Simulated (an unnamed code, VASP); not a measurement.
# Cross-check of Ta2NF2 between VASP and the unnamed code, part 2 of 2

Wanted: the spread between two codes on one cell, functional and k mesh. The cell is taken from a series of runs on this material, whose earlier steps may have relaxed, scaled, displaced or heated it; both programs get it as it stands.

VASP 6.6.1 and the unnamed code.

So far. Step 2 (VASP: single point, PBE, pair 1): The run ends at a pressure of -0.16 GPa, with forces up to 1.4 eV/Å.

### 6. VASP: single point, PBE, pair 2

Level of this step: PBE; plane waves and PAW (N, Ta_pv, F) (VASP).

With cell and atoms fixed, the geometry can't cause a difference; cores, projectors, grids and the points listed under the comparison can.

File INCAR:

```
SYSTEM = Ta2NF2
PREC = Accurate
ENCUT = 520
EDIFF = 1E-06
NELM = 120
ISMEAR = 1
SIGMA = 0.15
LREAL = .FALSE.
ALGO = Normal
GGA = PE
NBANDS = 51
LASPH = .TRUE.
LORBIT = 11
LWAVE = .FALSE.
LCHARG = .FALSE.
ISIF = 2
LDIPOL = .TRUE.
IDIPOL = 3
DIPOL = 0.5 0.5 0.301
LVHAR = .TRUE.
GGA_COMPAT = .FALSE.
NELMDL = -8
KPAR = 4
```

File POSCAR:

```
Ta2NF2
1.0
    3.3026445160      0.0000000000      0.0000000000
    0.0000000000      5.7203481010      0.0000000000
    0.0000000000      0.0000000000     33.2000000000
N Ta F
2 4 4
Direct
    0.0000000000      0.9807162109      0.2880641500
    0.5000000000      0.5192837891      0.3143454886
    0.0000000000      0.3065983811      0.3314771004
    0.5000000000      0.8600682856      0.3306503510
    0.5000000000      0.1934016189      0.2709325382
    0.0000000000      0.6399317144      0.2717592876
    0.5000000000      0.1573789500      0.3760336215
    0.0000000000      0.6759543833      0.3663667412
    0.0000000000      0.3426210500      0.2263760171
    0.5000000000      0.8240456167      0.2360428974
```

File KPOINTS:

```
Automatic mesh
0
Gamma
12 6 1
0 0 0
```

The projector-augmented-wave data sets are N, Ta_pv and F (PBE family, release 64).

Launch:

```bash
$ mpirun -np 4 vasp_std
```

Numbers of over 12 decimals in the logs are rounded to 6 here.

Log:

```text
[... set-up lines as in an earlier step ...]
 entering main loop
       N       E                     dE             d eps       ncg     rms          rms(c)
DAV:   1     0.792019236343E+03    0.79202E+03   -0.39994E+04  3552   0.128E+03
DAV:   2     0.720847127861E+01   -0.78481E+03   -0.76562E+03  4013   0.324E+02
DAV:   3    -0.933036157911E+02   -0.10051E+03   -0.99288E+02  3369   0.117E+02
DAV:   4    -0.965762852720E+02   -0.32727E+01   -0.32358E+01  3560   0.226E+01
[...]
DAV:  27    -0.861765455598E+02   -0.49935E-05   -0.15909E-07  2112   0.129E-03    0.193E-04
DAV:  28    -0.861765479803E+02   -0.24205E-05   -0.10077E-07  2128   0.844E-04    0.258E-04
DAV:  29    -0.861765485070E+02   -0.52668E-06   -0.30874E-08  2056   0.610E-04
   1 F= -.86176549E+02 E0= -.86176072E+02  d E =-.142830E-02
```

From OUTCAR (step 6):

```text
  Total       -5.6426136     -1.3568206      4.8297874      0.0000000      2.4108385      0.0000000
  in kB      -14.4134690     -3.4658571     12.3371893      0.0000000      6.1582361      0.0000000
  external PRESSURE =      -1.8473789 kB  Pullay stress =       0.0000000 kB

 POSITION                                       TOTAL-FORCE (eV/Angst)
 -----------------------------------------------------------------------------------
      0.00000      5.61004      9.56373         0.000000      0.742904      1.606119
      1.65132      2.97048     10.43627         0.000000     -0.742904     -1.606119
      0.00000      1.75385     11.00504         0.000000      0.130778      2.065477
      1.65132      4.91989     10.97759         0.000000      0.696202      0.806034
      1.65132      1.10632      8.99496         0.000000     -0.130778     -2.065477
      0.00000      3.66063      9.02241         0.000000     -0.696202     -0.806034
      1.65132      0.90026     12.48432         0.000000     -0.093734     -0.381409
      0.00000      3.86669     12.16338         0.000000      0.439384      0.606306
      0.00000      1.95991      7.51568         0.000000      0.093734      0.381409
      1.65132      4.71383      7.83662         0.000000     -0.439384     -0.606306
 -----------------------------------------------------------------------------------
    total drift:                                0.000000      0.000011     -0.000019

  FREE ENERGIE OF THE ION-ELECTRON SYSTEM (eV)
  ---------------------------------------------------
  free  energy   TOTEN  =       -86.1765485070 eV

  energy  without entropy=      -86.1751202098  energy(sigma->0) =      -86.17607241

[... 2 parts as in an earlier step ...]

[... 1 further part left out ...]
[key lines of the parts left out:]
E-fermi :  -2.1158
```

The run ends at a pressure of -0.18 GPa, with forces up to 2.1 eV/Å.

### 7. The unnamed code: single point, PBE, pair 2

The same cell, functional, mesh and smearing now go to the unnamed code, which takes its cutoff from its data sets.

The cell is taken from a series of runs on this material, whose earlier steps may have relaxed, scaled, displaced or heated it; both programs get it as it stands.

File input.yaml:

```yaml
crystal:
  lattice:
    - [3.302644516, 0.0, 0.0]
    - [0.0, 5.720348101, 0.0]
    - [0.0, 0.0, 33.2]
  atoms:
    - { symbol: "N", position: [0.0, -0.0192837891, 0.28806415] }
    - { symbol: "N", position: [0.5, 0.5192837891, 0.3143454886] }
    - { symbol: Ta, position: [1.0, 0.3065983811, 0.3314771004] }
    - { symbol: Ta, position: [0.5, 0.8600682856, 0.330650351] }
    - { symbol: Ta, position: [0.5, 0.1934016189, 0.2709325382] }
    - { symbol: Ta, position: [1.0, 0.6399317144, 0.2717592876] }
    - { symbol: F, position: [0.5, 0.15737895, 0.3760336215] }
    - { symbol: F, position: [1.0, 0.6759543833, 0.3663667412] }
    - { symbol: F, position: [1.0, 0.34262105, 0.2263760171] }
    - { symbol: F, position: [0.5, 0.8240456167, 0.2360428974] }
  periodic: [true, true, false]
kpoints:
  mp_grid: { grid: [12, 6, 1] }
hamiltonian:
  xc: pbe
scf:
  occupations: { method: methfessel_paxton, width: 0.15 }
output:
  forces: true
  stress: true
  eigenvalues: true
```

Launch:

```bash
$ dft run input.yaml --threads 8 --pin off --max-ram 14336MiB --backend cpu --events-out ev --progress --plain --runs-dir out
```

Log:

```text
[...]
Crystal: 10 atoms, lattice volume = 627.224 Å³
Basis set: ecut = 420 eV, 12295 PW (Γ), exchange–correlation on 48×80×450 points (8 copies of the dense FFT grid, shifted against one another)
Bands: 55, of which v1, the nominal top of the filled ones, is band 45 counted from 1 (44 counted from 0)
Symmetry: 4 space group operations
[...]
k-points: 28 of 72
[...]
k-point 1: bands = [... 41 lower, -6.0785, -5.9263, -5.0216, -4.4031, -3.9527, -3.9420, -3.6687, -2.4927, ... 6 higher]
  k-point 2: bands = [... 41 lower, -6.2420, -5.7427, -5.1324, -4.6902, -4.6109, -3.5245, -3.1495, -2.5077, ... 6 higher]
  k-point 27: bands = [... 41 lower, -7.0401, -4.0365, -4.0365, -3.9281, -3.9281, -2.9352, -2.9352, -1.9206, ... 6 higher]
  ° read free of the cell's end (the report's vacuum.weakly_bound_levels)
[key lines of the parts left out:]
SCF converged after 7 iterations
Free energy (F): -43734.300598 eV
Fermi energy:    -4.085086 eV
P = ½ c Tr σ = -3.2622 N/m
```

The job ended after 8.9 s (8 threads of Arm Neoverse V2, shared host; peak memory 2.2 GiB).

### 8. Comparison

What differs besides the data sets and the points named for the pairs above, as far as they apply: the data sets hold 90 valence electrons in the unnamed code (on its default PAW (the set named soft_2) files) and 82 in VASP. Total energies have different zeros and are not compared.

Forces (eV/Å; atoms numbered as in POSCAR):

```
atom        unnamed x, y, z           VASP x, y, z
  N1    0.000, 0.733, 1.600    0.000, 0.743, 1.606
  N2  0.000, -0.733, -1.600  0.000, -0.743, -1.606
 Ta3    0.000, 0.136, 2.030    0.000, 0.131, 2.065
 Ta4    0.000, 0.675, 0.786    0.000, 0.696, 0.806
 Ta5  0.000, -0.136, -2.030  0.000, -0.131, -2.065
 Ta6  0.000, -0.675, -0.786  0.000, -0.696, -0.806
  F7  0.000, -0.101, -0.404  0.000, -0.094, -0.381
  F8    0.000, 0.449, 0.593    0.000, 0.439, 0.606
  F9    0.000, 0.101, 0.404    0.000, 0.094, 0.381
 F10  0.000, -0.449, -0.593  0.000, -0.439, -0.606
```

The forces differ by 14 meV/Å r.m.s., which is 1.8 % of the r.m.s. force of 0.786 eV/Å (both taken over all components). Where the cell holds vacuum, a pressure given here is an average over it and none of the material.

### 9. VASP: single point, PBE, pair 3

A single point takes one fixed geometry, so differences don't come from the geometry; what else differs is listed under the comparison. This pair takes another cell of the material, with 15 atoms against 10 for the pair before.

INCAR, as its differences from that of step 6:

```diff
@@ -10,3 +10,3 @@
 GGA = PE
-NBANDS = 51
+NBANDS = 76
 LASPH = .TRUE.
@@ -18,3 +18,3 @@
 IDIPOL = 3
-DIPOL = 0.5 0.5 0.301
+DIPOL = 0.5 0.5 0.699
 LVHAR = .TRUE.
```

File POSCAR:

```
Ta2NF2
1.0
    0.0000000000     -5.7203481010      0.0000000000
   -4.9539667740     -2.8601740506      0.0000000000
    0.0000000000      0.0000000000    -33.2000000000
N Ta F
3 6 6
Direct
    0.6666664306      0.6666664306      0.7012047027
    0.3333330973      0.3333330973      0.6987951224
    0.9999997640      0.9999997640      0.6963855421
    0.3376963970      0.6644847808      0.6689362160
    0.9978181141      0.3376963971      0.6689362160
    0.6644847807      0.9978181141      0.6689362160
    0.6688480805      0.3289697976      0.7286540288
    0.3289697976      0.0021814139      0.7286540288
    0.0021814138      0.6688480805      0.7286540288
    0.6689837624      0.3286984337      0.6287997603
    0.3286984337      0.0023170958      0.6287997603
    0.0023170958      0.6689837624      0.6287997603
    0.3379677609      0.6643490988      0.7687904845
    0.9976824322      0.3379677609      0.7687904845
    0.6643490988      0.9976824322      0.7687904845
```

File KPOINTS:

```
Automatic mesh
0
Gamma
9 9 1
0 0 0
```

Launch:

```bash
$ mpirun -np 4 vasp_std
```

Log:

```text
[banner, memory and clock lines left out]
running    4 mpi-ranks, on    1 nodes
[...]
LDA part: xc-table for (Slater+PW92), standard interpolation
 POSCAR, INCAR and KPOINTS ok, starting setup
[...]
entering main loop
       N       E                     dE             d eps       ncg     rms          rms(c)
DAV:   1     0.119523773330E+04    0.11952E+04   -0.59749E+04  2848   0.128E+03
DAV:   2     0.167734824075E+02   -0.11785E+04   -0.11497E+04  3144   0.327E+02
DAV:   3    -0.140387609057E+03   -0.15716E+03   -0.15542E+03  2744   0.119E+02
DAV:   4    -0.145702783049E+03   -0.53152E+01   -0.52499E+01  2824   0.231E+01
[...]
DAV:  25    -0.129531548297E+03   -0.41528E-05   -0.11269E-07  1696   0.790E-04    0.648E-04
DAV:  26    -0.129531552083E+03   -0.37861E-05   -0.20990E-07  1788   0.988E-04    0.117E-04
DAV:  27    -0.129531552514E+03   -0.43170E-06   -0.24442E-08  1576   0.515E-04
   1 F= -.12953155E+03 E0= -.12952576E+03  d E =-.173790E-01
```

From OUTCAR (step 9):

```text
  Total        0.4787878      0.4787878      0.1219372      0.0000000     -0.0000000     -0.0000000
  in kB        0.8153424      0.8153424      0.2076507      0.0000000     -0.0000000     -0.0000000
  external PRESSURE =       0.6127785 kB  Pullay stress =       0.0000000 kB

 POSITION                                       TOTAL-FORCE (eV/Angst)
 -----------------------------------------------------------------------------------
     -3.30264     -5.72035    -23.28000        -0.000000      0.000000     -0.009144
     -1.65132     -2.86017    -23.20000        -0.000000      0.000000     -0.000000
     -4.95397     -8.58052    -23.12000        -0.000000      0.000000      0.009144
     -3.29184     -3.83228    -22.20868         0.020744     -0.143386      0.067398
     -1.67294     -6.67374    -22.20868        -0.134548      0.053728      0.067398
     -4.94316     -6.65502    -22.20868         0.113804      0.089658      0.067398
     -1.62971     -4.76695    -24.19131         0.134548     -0.053728     -0.067398
     -0.01081     -1.88806    -24.19131        -0.020744      0.143386     -0.067398
     -3.31345     -1.92550    -24.19131        -0.113804     -0.089658     -0.067398
     -1.62836     -4.76695    -20.87615         0.010695      0.013973      0.004234
     -0.01148     -1.88690    -20.87615        -0.017449      0.002276      0.004234
     -3.31412     -1.92666    -20.87615         0.006753     -0.016249      0.004234
     -3.29116     -3.83345    -25.52384         0.017449     -0.002276     -0.004234
     -1.67428     -6.67374    -25.52384        -0.010695     -0.013973     -0.004234
     -4.94249     -6.65385    -25.52384        -0.006753      0.016249     -0.004234
 -----------------------------------------------------------------------------------
    total drift:                               -0.015806     -0.027375      0.012099

  FREE ENERGIE OF THE ION-ELECTRON SYSTEM (eV)
  ---------------------------------------------------
  free  energy   TOTEN  =      -129.5315525144 eV

  energy  without entropy=     -129.5141735305  energy(sigma->0) =     -129.52575952

[... 3 further parts left out ...]
[key lines of the parts left out:]
E-fermi :  -1.6674
```

The run ends at a pressure of 0.06 GPa, with forces up to 0.16 eV/Å.

### 10. The unnamed code: single point, PBE, pair 3

The same cell, functional, mesh and smearing now go to the unnamed code, which takes its cutoff from its data sets.

The cell is taken from a series of runs on this material, whose earlier steps may have relaxed, scaled, displaced or heated it; both programs get it as it stands.

File input.yaml:

```yaml
crystal:
  lattice:
    - [0.0, -5.720348101, 0.0]
    - [-4.953966774, -2.8601740506, 0.0]
    - [0.0, 0.0, -33.2]
  atoms:
    - { symbol: "N", position: [0.6666669027, 0.6666664306, 0.7012047027] }
    - { symbol: "N", position: [0.3333333333, 0.3333333333, 0.6987951224] }
    - { symbol: "N", position: [0.999999764, 1.000000236, 0.6963855421] }
    - { symbol: Ta, position: [0.3376965411, 0.6644852008, 0.6689362742] }
    - { symbol: Ta, position: [0.9978186133, 0.3376965411, 0.6689362743] }
    - { symbol: Ta, position: [0.6644850039, -0.002181821, 0.6689362743] }
    - { symbol: Ta, position: [0.6688481325, 0.3289701256, 0.7286540871] }
    - { symbol: Ta, position: [0.3289701256, 0.0021816241, 0.7286540872] }
    - { symbol: Ta, position: [1.0021815836, 0.6688485668, 0.7286540871] }
    - { symbol: F, position: [0.6689841614, 0.3286985883, 0.628799867] }
    - { symbol: F, position: [0.3286985883, 0.0023176629, 0.6287997702] }
    - { symbol: F, position: [1.0023170822, 0.6689840851, 0.6287998186] }
    - { symbol: F, position: [0.3379680784, 0.6643491719, 0.7687905912] }
    - { symbol: F, position: [0.9976825893, 0.3379680784, 0.7687904944] }
    - { symbol: F, position: [0.6643495004, -0.0023173344, 0.7687905428] }
  periodic: [true, true, false]
kpoints:
  mp_grid: { grid: [9, 9, 1] }
hamiltonian:
  xc: pbe
scf:
  occupations: { method: methfessel_paxton, width: 0.15 }
output:
  forces: true
  stress: true
  eigenvalues: true
```

Launch:

```bash
$ dft run input.yaml --threads 8 --pin off --max-ram 14336MiB --backend cpu --events-out ev --progress --plain --runs-dir out
```

Log:

```text
[...]
k-point 1: bands = [... 64 lower, -5.4524, -4.8943, -4.7497, -4.4572, -4.2152, -3.5613, -2.6592, -2.3433, ... 11 higher]
  k-point 2: bands = [... 64 lower, -5.5910, -4.4891, -4.2078, -3.9767, -3.7122, -3.1384, -2.8340, -2.6399, ... 11 higher]
  k-point 14: bands = [... 64 lower, -4.3339, -4.3339, -4.0717, -4.0717, -4.0234, -2.6000, -2.6000, -2.5958, ... 11 higher]
  ° read free of the cell's end (the report's vacuum.weakly_bound_levels)
[key lines of the parts left out:]
SCF converged after 7 iterations
Free energy (F): -65601.719052 eV
Fermi energy:    -3.649923 eV
P = ½ c Tr σ = -0.0352 N/m
```

It took 11 s on 8 threads of Arm Neoverse V2, shared host; peak memory 3.5 GiB.

### 11. Side by side

What differs besides the data sets and the points named for the pairs above, as far as they apply: the data sets hold 135 valence electrons in the unnamed code (on its default PAW (the set named soft_2) files) and 123 in VASP. Total energies have different zeros and are not compared.

Forces on 7 of the 15 atoms, those with the largest forces and the largest differences (eV/Å; atoms numbered as in POSCAR):

```
atom         unnamed x, y, z            VASP x, y, z
 Ta4    0.020, -0.141, 0.028    0.021, -0.143, 0.067
 Ta5    -0.132, 0.054, 0.028    -0.135, 0.054, 0.067
 Ta6     0.112, 0.088, 0.028     0.114, 0.090, 0.067
 Ta7   0.132, -0.054, -0.028   0.135, -0.054, -0.067
 Ta8   -0.020, 0.141, -0.028   -0.021, 0.143, -0.067
 Ta9  -0.112, -0.088, -0.028  -0.114, -0.090, -0.067
 F10    0.011, 0.014, -0.016     0.011, 0.014, 0.004
```

The forces differ by 16 meV/Å r.m.s., which is 27.7 % of the r.m.s. force of 0.059 eV/Å (both taken over all components). Where the cell holds vacuum, a pressure given here is an average over it and none of the material.

### 12. What came out

```
r.m.s. force difference (single point, PBE, pair 1) : 3.1 % of the r.m.s. force
r.m.s. force difference (single point, PBE, pair 2) : 1.8 % of the r.m.s. force
r.m.s. force difference (single point, PBE, pair 3) : 16 meV/Å
```

The r.m.s. force difference is 16 meV/Å (single point, PBE, pair 3), beyond the 12 meV/Å picked in this series as the mark of a large difference. The data sets hold unlike numbers of valence electrons (90 in the unnamed code and 82 in VASP and 135 in the unnamed code and 123 in VASP), so part of the differences may come from the potentials. Single point, PBE, pair 1, VASP with the data sets N, Ta_sv_GW and F: r.m.s. force difference goes from 15 to 8.2 meV/Å. What causes the difference of the single point, PBE, pair 3 pair stays open here. 2 further pairs of this series are not shown here. How closely two codes agree says nothing of how well the functional describes the real material.

[Lines on the potential files, build, host, timing and source positions are cut from VASP's logs without a mark.]

[Logs are printed without paths, hosts, clocks, repeated set-up lines and the standing remarks that a program may print on its own settings, such as how far it seeks lower states.]

[Hosts, paths, dates, database ids (printed as entryN), source tags and the programs' standing remarks are cut or masked in the printed files.]

[VASP runs that did not converge can be left out without a line of their own.]
